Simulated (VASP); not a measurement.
A convergence study with VASP on SiC (zinc blende): one setting is varied, all else stays as given below, so the limit is that of these other settings.

```
CSi
1.0
    0.00000     2.18000     2.18000
    2.18000     0.00000     2.18000
    2.18000     2.18000     0.00000
Si C
1 1
Direct
  0.00000   0.00000   0.00000
  0.25000   0.25000   0.25000
```

Computed with LDA (Ceperley-Alder, Perdew-Zunger), VASP's LDA PAW potentials (set 64) (plane waves; VASP 6.6.1). The tightest run used: 700 eV cut-off, 16×16×16 Monkhorst-Pack mesh, Gaussian smearing of 0.050 eV, potentials Si C.

```
setting     E (eV/atom)  pressure (GPa)  irreducible k-points
----------  -----------  --------------  --------------------
1×1×1 mesh       0.9088           35.41                     1
2×2×2 mesh      -8.2593           -4.02                     2
3×3×3 mesh      -8.0674           -3.02                     4
4×4×4 mesh      -8.3210           -4.52                    10
5×5×5 mesh      -8.3035           -4.41                    10
```

These are the cheaper rows. Estimate the results at 16×16×16 mesh, and how far the last row shown lies from them.

```
quantity        tightest run  last row shown is off by
--------------  ------------  ------------------------
E (eV/atom)          -8.3215                    0.0180
pressure (GPa)         -4.53                      0.12
```

The compound is SiC in the zinc blende structure. The cell was not relaxed at this level.
